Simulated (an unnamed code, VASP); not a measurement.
# WSeS (2H-WSSe, 1 layer): VASP beside the unnamed code

Wanted: the spread between two codes on one cell, functional and k mesh. Of the first pair: The structure shown is the start of the unnamed-code relaxation below; VASP solves that cell, so the two are compared at the walk's first step.

Program: the unnamed code. Level of theory: plane waves, with VASP 6.6.1 beside it; PBE. Results are calculated unless marked as measured.

### Step 1. Set-up

The cell holds 3 atoms: 1 Se, 1 W and 1 S. Its edges and angles: a = 3.250 Å, b = 3.250 Å, c = 18.605 Å, α = 90.0°, β = 90.0°, γ = 120.0°. Vacuum lies along c.

### Step 2. The unnamed code: relaxation, PBE

The unnamed code runs on its default PAW (the set named soft_2) files.

The two programs are compared at the cell with which this relaxation starts, whose forces are those of its first step.

Contents of input.yaml:

```yaml
crystal:
  lattice:
    - [3.25, 0.0, 0.0]
    - [-1.625, 2.8145825623, 0.0]
    - [0.0, 0.0, 18.6048128084]
  atoms:
    - { symbol: Se, position: [0.3333333333, 0.6666666667, 0.4031214975] }
    - { symbol: W, position: [0.0, 0.0, 0.5058218017] }
    - { symbol: S, position: [0.3333333333, 0.6666666667, 0.5968785025] }
kpoints:
  mp_grid: { grid: [12, 12, 1] }
hamiltonian:
  xc: pbe
scf:
  occupations: { method: fermi_dirac, width: 0.05 }
  convergence: { dr2_threshold: 1.0e-08 }
efield:
  axis: 3
  dipole_correction: true
  ramp_position: 0.97
  ramp_width: 0.04
relax:
  f_tol: 0.01
  cell: { fix: [c, alpha, beta] }
output:
  write_potential: true
  write_density: true
  volumetric_format: npy
```

On the command line:

```bash
$ dft run input.yaml --threads 2 --pin off --max-ram 4096MiB --backend cpu --events-out ev --progress --plain --runs-dir out
```

Numbers of over 12 decimals in the logs are rounded to 6 here.

Log:

```text
Warning: relax.cell: scf.convergence.dr2_threshold = 1e-8 eV is looser than the 3e-10 eV advised for a relaxation that steers and ends on the stress (1e-10 eV for each atom of the cell: 3). What an SCF threshold leaves in a stress goes as its square root, and in the free energy as the threshold itself, and one threshold admits the most on a small cell: [figures from the program's tests cut] Set scf.convergence.dr2_threshold to 3e-10 eV or tighter. The threshold is an SCF's pass mark: one that does not reach it within its budget of iterations ends unconverged, or closes short of it on a stop that the run arms, and scf.convergence.dr2_threshold's page says what that costs each kind of run
Engine: dft, aarch64-unknown-linux-gnu
Pseudopotentials: kind: paw
Pseudopotential: Se, paw, valence charge 16, recommended cutoff 420 eV (normal), Se.paw
Pseudopotential: W, paw, valence charge 14, recommended cutoff 420 eV (normal), W.paw
Pseudopotential: S, paw, valence charge 6, recommended cutoff 420 eV (normal), S.paw
Functional definition: PBE
  parameter kappa = 0.804
  parameter beta = 0.066725
  exchange = pbe_x(kappa = kappa, mu = beta*pi^2/3)
  correlation = pbe_c(beta = beta)
Crystal: 3 atoms, lattice volume = 170.186 Å³
Basis set: ecut = 420 eV, 3363 PW (Γ), exchange–correlation on 48×48×250 points (8 copies of the dense FFT grid, shifted against one another)
Bands: 22, of which v1, the nominal top of the filled ones, is band 18 counted from 1 (17 counted from 0)
Symmetry: 6 space group operations
Space group: P3m1 (ITA 156), of the structure as read, at distance tolerance 5.5e-5 Å
k-points: 19 of 144 (time reversal used)
Non-local potential: Se, projectors of the file, l = 0: 2, l = 1: 2, l = 2: 3, l = 3: 1
Non-local potential: W, projectors of the file, l = 0: 3, l = 1: 2, l = 2: 2, l = 3: 1
Non-local potential: S, projectors of the file, l = 0: 2, l = 1: 2, l = 2: 2
PAW form: soft (Blöchl's): semilocal exchange-correlation on the pseudo side does not see the compensation charge
PAW one-centre angular grid: Se, 590 points (default); XC on 64 Gauss nodes
PAW one-centre angular grid: W, 590 points (default); XC on 64 Gauss nodes
PAW one-centre angular grid: S, 110 points (default); XC on 64 Gauss nodes
Initial density: superposition of atomic densities (neutral atoms: chi_scale 0, normalization atom), corrected by the library's trained network
Initial wavefunctions: pseudopotential atomic-orbital guess
Functional: x = pbe(κ = 0.804, μ = 0.219515), c = pbe(β = 0.066725)
SCF iter   1: F=—  HF=-16757.543464 eV  |F-HF|=—  |Δ(HF+E_count)|=         —  Δρ=4.09e-3  dr2=1.69e-1  ethr=1.77e-3  p=-0.060 e·Å  D=-6.42e-2 V/Å  ΔV_dip=1.20 eV  dr2_dipole=5.23e-2  V_vac-E_F(+/−)=5.36/4.16 eV  ⟨swp⟩=8.7  Hψ=2265  notcnv=0
efield: sawtooth ramp at fractional position 0.9700 (set: `efield.ramp_position`, or a place that a band, a saddle search or an elastic batch's reference lends), width 0.0400; the density the first Hamiltonian is built on has a dipole p = -0.060 e·Å; the dipole correction subtracts the counter field D = -6.42e-2 V/Å, which shifts the + side's vacuum level by +1.20 eV against the − side's; the planar-averaged density in the ramp window peaks in size at 5.0e-5 e/Å³
preconditioner: auto → none  [insulator: Δε(μ)=1.224 eV  Ē_g=7.748 eV  σ=0.050 eV  W_gap=1.00  n_scr=12 (ndim 8)  ℏωp=12.1 eV  f_vac=0.621  D(μ)=0.00/eV (n_scr^D=0)  ε∞_Penn≈3.4]
SCF iter   2: F=—  HF=-16758.069066 eV  |F-HF|=—  |Δ(HF+E_count)|=   5.26e-1  Δρ=1.75e-2  dr2=5.81e0  ethr=4.71e-4  p=0.096 e·Å  D=1.03e-1 V/Å  ΔV_dip=-1.91 eV  dr2_dipole=1.88e0  V_vac-E_F(+/−)=3.91/5.82 eV  ⟨swp⟩=4.6  Hψ=1047  notcnv=0  recentre
SCF iter   3: F=—  HF=-16757.531870 eV  |F-HF|=—  |Δ(HF+E_count)|=   5.37e-1  Δρ=2.23e-3  dr2=9.16e-3  ethr=4.71e-4  p=-0.042 e·Å  D=-4.51e-2 V/Å  ΔV_dip=0.84 eV  dr2_dipole=1.80e-3  V_vac-E_F(+/−)=5.15/4.31 eV  ⟨swp⟩=3.9  Hψ=888  notcnv=0
SCF iter   4: F=—  HF=-16757.537007 eV  |F-HF|=—  |Δ(HF+E_count)|=   5.14e-3  Δρ=1.52e-3  dr2=1.08e-2  ethr=2.54e-5  p=-0.041 e·Å  D=-4.33e-2 V/Å  ΔV_dip=0.81 eV  dr2_dipole=1.99e-4  V_vac-E_F(+/−)=5.12/4.32 eV  ⟨swp⟩=2.0  Hψ=768  notcnv=0
SCF iter   5: F=—  HF=-16757.536350 eV  |F-HF|=—  |Δ(HF+E_count)|=   6.56e-4  Δρ=4.53e-4  dr2=1.73e-3  ethr=2.54e-5  p=-0.038 e·Å  D=-4.07e-2 V/Å  ΔV_dip=0.76 eV  dr2_dipole=3.00e-5  V_vac-E_F(+/−)=5.01/4.25 eV  ⟨swp⟩=2.0  Hψ=538  notcnv=0
SCF iter   6: F=—  HF=-16757.536022 eV  |F-HF|=—  |Δ(HF+E_count)|=   3.28e-4  Δρ=2.80e-4  dr2=1.71e-4  ethr=4.80e-6  p=-0.039 e·Å  D=-4.14e-2 V/Å  ΔV_dip=0.77 eV  dr2_dipole=5.76e-7  V_vac-E_F(+/−)=5.05/4.28 eV  ⟨swp⟩=2.0  Hψ=541  notcnv=0
[...]
SCF iter   6: F=-16758.018315 eV  HF=-16758.018315 eV  |F-HF|=1.75e-9  |Δ(HF+E_count)|=   1.38e-8  Δρ=2.40e-6  dr2=4.26e-9  ethr=2.78e-11  p=-0.037 e·Å  D=-3.95e-2 V/Å  ΔV_dip=0.73 eV  dr2_dipole=4.99e-12  V_vac-E_F(+/−)=4.94/4.20 eV  ⟨swp⟩=8.9  Hψ=3168  notcnv=0
SCF 5 converged in 6 iterations: F = -16758.018315 eV  dr2 = 4.26e-9
relax step   5: F+E_penalty+E_count = -16758.01831463 eV  Δ(F+E_penalty+E_count) = -4.798e-5 eV  max|allowed force component| = 1.887e-3 eV/Å  Δτ_max = 0.0015 Å  P = -0.002 GPa  Ω = 170.444 Å³  energy of the carried Pulay correction = -1.324e-5 eV  fix = [c, alpha, beta]  reactions: c -0.007 GPa  (6 SCF iters, accepted)
Initial wavefunctions: pseudopotential atomic-orbital guess (no wavefunctions were taken with the density)
iter 1 solved again at ethr=1.60e-7 eV; its pass at ethr=3.10e-3 eV (dr2=5.76e-5 eV) is discarded
SCF iter   1: F=—  HF=-16758.017948 eV  |F-HF|=—  |Δ(HF+E_count)|=         —  Δρ=4.81e-5  dr2=8.70e-8  ethr=1.60e-7  p=-0.037 e·Å  D=-3.95e-2 V/Å  ΔV_dip=0.73 eV  dr2_dipole=1.13e-11  V_vac-E_F(+/−)=4.94/4.20 eV  ⟨swp⟩=4.2  Hψ=3691  notcnv=0
efield: sawtooth ramp at fractional position 0.9700 (set: `efield.ramp_position`, or a place that a band, a saddle search or an elastic batch's reference lends), width 0.0400; the density the first Hamiltonian is built on has a dipole p = -0.037 e·Å; the dipole correction subtracts the counter field D = -3.95e-2 V/Å, which shifts the + side's vacuum level by +0.73 eV against the − side's; the planar-averaged density in the ramp window peaks in size at 8.3e-6 e/Å³
preconditioner: auto → none  [insulator: Δε(μ)=1.697 eV  Ē_g=8.430 eV  σ=0.050 eV  W_gap=1.00  n_scr=12 (ndim 8)  ℏωp=12.1 eV  f_vac=0.641  D(μ)=0.00/eV (n_scr^D=0)  ε∞_Penn≈3.0]
SCF iter   2: F=—  HF=-16758.018142 eV  |F-HF|=—  |Δ(HF+E_count)|=   1.94e-4  Δρ=2.41e-5  dr2=3.02e-8  ethr=2.42e-10  p=-0.037 e·Å  D=-3.95e-2 V/Å  ΔV_dip=0.74 eV  dr2_dipole=1.68e-9  V_vac-E_F(+/−)=4.94/4.20 eV  ⟨swp⟩=3.6  Hψ=947  notcnv=0
SCF iter   3: F=—  HF=-16758.018310 eV  |F-HF|=—  |Δ(HF+E_count)|=   1.68e-4  Δρ=7.68e-6  dr2=4.36e-7  ethr=8.38e-11  p=-0.037 e·Å  D=-3.95e-2 V/Å  ΔV_dip=0.73 eV  dr2_dipole=1.20e-7  V_vac-E_F(+/−)=4.94/4.20 eV  ⟨swp⟩=3.6  Hψ=822  notcnv=0  recentre
SCF iter   4: F=—  HF=-16758.018328 eV  |F-HF|=—  |Δ(HF+E_count)|=   1.84e-5  Δρ=1.94e-6  dr2=2.30e-8  ethr=8.38e-11  p=-0.037 e·Å  D=-3.95e-2 V/Å  ΔV_dip=0.74 eV  dr2_dipole=5.85e-9  V_vac-E_F(+/−)=4.94/4.20 eV  ⟨swp⟩=3.4  Hψ=723  notcnv=0
SCF iter   5: F=-16758.018332 eV  HF=-16758.018331 eV  |F-HF|=1.96e-7  |Δ(HF+E_count)|=   2.92e-6  Δρ=3.82e-7  dr2=1.22e-9  ethr=2.78e-11  p=-0.037 e·Å  D=-3.95e-2 V/Å  ΔV_dip=0.73 eV  dr2_dipole=9.15e-11  V_vac-E_F(+/−)=4.94/4.20 eV  ⟨swp⟩=9.6  Hψ=3001  notcnv=0
SCF 6 converged in 5 iterations: F = -16758.018332 eV  dr2 = 1.22e-9
relax step   6: F+E_penalty+E_count = -16758.01833154 eV  Δ(F+E_penalty+E_count) = -1.691e-5 eV  max|allowed force component| = 1.908e-3 eV/Å  Δτ_max = 0.0000 Å  P = -0.001 GPa  Ω = 170.444 Å³  fix = [c, alpha, beta]  reactions: c -0.006 GPa  stress off target by 1.85e-3 GPa on what of the cell is left free  SCF on the basis re-selected at this cell (its energy is not comparable with the rows above)  (5 SCF iters)
basis re-selected at this cell: Δ(F+E_penalty+E_count) = -1.691e-5 eV, ΔP = +0.001 GPa vs the last step (what re-selecting the basis moved, of the pressure what is left beyond the Pulay correction that the steps carried, after the strain that the cell walked since its last selection, with what the two solves' SCF thresholds leave and, on support functions, any second-order correction that the steps lacked; it is no m [...]
WARN: The input density's exchange-correlation potential varies sharply where the density is thin. Do not read a vacuum level from v_tot or v_xc, or from such a field of the output density. On a cell that repeats whose density bears no net charge and no dipole along the vacuum's axis use v_es (v_loc + v_h of the components); under efield.dipole_correction with no amplitude use v_es + v_field, which holds any external [...]
SCF converged after 5 iterations
Free energy (F): -16758.018332 eV
Harris-Foulkes:  -16758.018331 eV  (|F-HF|=1.96e-7)
Internal energy: -16758.018332 eV  (E = F + TS)
E sigma→0 (E₀):  -16758.018332 eV
Fermi energy:    1.231521 eV
Dipole field:    D = -0.039514 V/Å  (p = -0.037219 e·Å, saw-weighted, corrected)
Work function:   Φ+ = 4.9386 eV   Φ− = 4.2034 eV
Levels:          The Fermi level and band energies are counted from a zero that moves with the ramp; work functions are not
--- Per-component energies (eV) ---
  E_band       = -933.410331
  E_kinetic    = 676.310048
  E_local      = -26035.614946  (includes V_loc(G=0)·N_el)
  E_nonlocal   = -566.417577
  E_hartree    = 12664.490340
  E_xc         = -468.644947
  E_vxc        = -424.946268  (∫ρ·V_xc dr)
  E_paw        = -11074.239900  (= ΣΔE_a)
  E_vpaw       = 88.591354  (= ΣTr[D̂ρ^β])
  E_aug_tail   = -0.000667  (compensation charges beyond the density's cutoff)
  E_efield     = 0.000735  (sawtooth field / dipole correction)
  E_vefield    = -0.317641  (∫n·V_field dr)
  E_ewald      = 8046.098582
  E_smearing   = -0.000000  (= −TS)
  E_closure    = 0.000000  (closes the sum)
  Σ components = -16758.018332   (vs F -16758.018332, Δ=0.00e0)
--- Forces (eV/Å), atoms counted from 1 ---
  atom   1  Se     0.00000000    -0.00000000     0.00190758
  atom   2  W      0.00000000     0.00000000    -0.00007228
  atom   3  S      0.00000000    -0.00000000    -0.00183580
  max |Σ_I F_I| component: 5.02e-7 eV/Å
--- Stress (GPa, compression-positive) ---
        0.001854       0.000000       0.000000
        0.000000       0.001854       0.000000
       -0.000000       0.000000      -0.005748
  P = ⅓ Tr σ = -0.0007 GPa (-0.007 kbar)
--- Band table (eV; the first three rows and the last of 19) ---
  k-point 0: bands = [... 14 lower, -1.8239, -0.8928, -0.8928, 0.3196, 3.2817, 3.2817, 3.5156, 3.5156]
  k-point 1: bands = [... 14 lower, -1.9916, -1.0412, -0.8997, 0.2739, 3.0907, 3.1781, 3.3391, 3.5306]
  k-point 2: bands = [... 14 lower, -2.0833, -1.3020, -1.0341, 0.0385, 2.5657, 3.0966, 3.1313, 3.9438]
  k-point 18: bands = [... 14 lower, -3.4008, -2.8540, -1.9297, 0.3779, 2.0746, 3.4816, 4.1236, 5.5549]
--- Relaxed structure (5 steps of the walk, 5 accepted, 1 SCFs on fresh bases) ---
  F+E_penalty+E_count = -16758.01833154 eV   max|allowed force component| = 1.908e-3 eV/Å   (the final SCF, on the basis selected at the relaxed cell)
  cell:  # Å, volume = 170.4437 Å³
    - [3.252464, 0, 0]
    - [-1.626232, 2.816716, 0]
    - [0, 0, 18.6048128084]
  atoms:
    - { symbol: Se, position: [0.333333, 0.666667, 0.413024] }
    - { symbol: W, position: [0, -3.700743415524895e-17, 0.505093] }
    - { symbol: S, position: [0.333333, 0.666667, 0.587704] }
```

Elapsed: 41 s, on 2 threads of Arm Neoverse N1, shared host; peak memory 0.43 GiB.

Reading the cycles: dr2 is the Hartree energy of the density residual (eV), the measure of convergence; HF is the Harris–Foulkes estimate of the energy, which meets the free energy F at convergence.

### Step 3. VASP: single point, PBE, start cell, pair 1

The same cell, functional, mesh and smearing now go to VASP, with its own data sets.

Lines of VASP's logs that name or quote its potential files are left out.

Contents of INCAR:

```
SYSTEM = WSeS
PREC = Accurate
ENCUT = 520
EDIFF = 1E-06
NELM = 120
ISMEAR = -1
SIGMA = 0.05
LREAL = .FALSE.
ALGO = Normal
GGA = PE
NBANDS = 15
LASPH = .TRUE.
LORBIT = 11
LWAVE = .FALSE.
LCHARG = .FALSE.
ISIF = 2
LDIPOL = .TRUE.
IDIPOL = 3
DIPOL = 0.5 0.5 0.502
LVHAR = .TRUE.
GGA_COMPAT = .FALSE.
EFERMI = MIDGAP
NELMDL = -8
```

Contents of POSCAR:

```
WSeS
1.0
    3.2500000000      0.0000000000      0.0000000000
   -1.6250000000      2.8145830000      0.0000000000
    0.0000000000      0.0000000000     18.6048130000
Se W S
1 1 1
Direct
    0.3333332149      0.6666664298      0.4031214933
    0.0000000000      0.0000000000      0.5058218000
    0.3333332149      0.6666664298      0.5968785067
```

Contents of KPOINTS:

```
Automatic mesh
0
Gamma
12 12 1
0 0 0
```

Potentials, in the order of the species: Se, W and S (PBE family, release 64).

On the command line:

```bash
$ mpirun -np 1 vasp_std
```

Log:

```text
[banner, memory and clock lines left out]
running    1 mpi-ranks, on    1 nodes
 distrk:  each k-point on    1 cores,    1 groups
 distr:  one band on    1 cores,    1 groups

 POSCAR found type information on POSCAR SeW S
 POSCAR found :  3 types and       3 ions
 LDA part: xc-table for (Slater+PW92), standard interpolation
 POSCAR, INCAR and KPOINTS ok, starting setup
 FFT: planning ... GRIDC
 FFT: planning ... GRID_SOFT
 FFT: planning ... GRID
 WAVECAR not read
 entering main loop
       N       E                     dE             d eps       ncg     rms          rms(c)
DAV:   1     0.114375791680E+03    0.11438E+03   -0.63108E+03   570   0.906E+02
DAV:   2    -0.103197531342E+02   -0.12470E+03   -0.11420E+03   885   0.173E+02
DAV:   3    -0.234113168671E+02   -0.13092E+02   -0.12951E+02   794   0.637E+01
DAV:   4    -0.236944277103E+02   -0.28311E+00   -0.28226E+00   690   0.111E+01
DAV:   5    -0.237009284650E+02   -0.65008E-02   -0.64983E-02   787   0.165E+00
DAV:   6    -0.237012004581E+02   -0.27199E-03   -0.27199E-03   792   0.343E-01
DAV:   7    -0.237012107923E+02   -0.10334E-04   -0.10334E-04   795   0.631E-02
DAV:   8    -0.237012112177E+02   -0.42540E-06   -0.42531E-06   705   0.128E-02    0.195E+01
DAV:   9    -0.225956280762E+02    0.11056E+01   -0.41363E+00   888   0.152E+01    0.790E+00
DAV:  10    -0.224429921698E+02    0.15264E+00   -0.32678E+00   734   0.129E+01    0.586E+00
DAV:  11    -0.221679293124E+02    0.27506E+00   -0.52254E-01   760   0.603E+00    0.693E-01
DAV:  12    -0.221645874638E+02    0.33418E-02   -0.80051E-02   759   0.228E+00    0.344E-01
DAV:  13    -0.221632174188E+02    0.13700E-02   -0.10670E-02   766   0.779E-01    0.164E-01
DAV:  14    -0.221625162738E+02    0.70114E-03   -0.20920E-03   808   0.284E-01    0.963E-02
[...]
DAV:  20    -0.221623113604E+02   -0.36003E-04   -0.50214E-06   738   0.115E-02    0.681E-03
DAV:  21    -0.221623153203E+02   -0.39599E-05   -0.79507E-06   737   0.100E-02    0.335E-03
DAV:  22    -0.221623454809E+02   -0.30161E-04   -0.16010E-06   670   0.617E-03    0.353E-03
DAV:  23    -0.221623633977E+02   -0.17917E-04   -0.71762E-07   602   0.357E-03    0.135E-03
DAV:  24    -0.221623724356E+02   -0.90378E-05   -0.41533E-07   588   0.228E-03    0.721E-04
DAV:  25    -0.221623780502E+02   -0.56147E-05   -0.36131E-07   580   0.174E-03    0.286E-04
DAV:  26    -0.221623792800E+02   -0.12297E-05   -0.80617E-08   586   0.942E-04    0.160E-04
DAV:  27    -0.221623794601E+02   -0.18017E-06   -0.12424E-08   607   0.406E-04
   1 F= -.22162379E+02 E0= -.22162379E+02  d E =-.384603E-06
```

(Continued in part 2 of 2.)

[Lines on the potential files, build, host, timing and source positions are cut from VASP's logs without a mark.]

[Logs are printed without paths, hosts, clocks, repeated set-up lines and the standing remarks that a program may print on its own settings, such as how far it seeks lower states.]

[Hosts, paths, dates, database ids (printed as entryN), source tags and the programs' standing remarks are cut or masked in the printed files.]

[VASP runs that did not converge can be left out without a line of their own.]
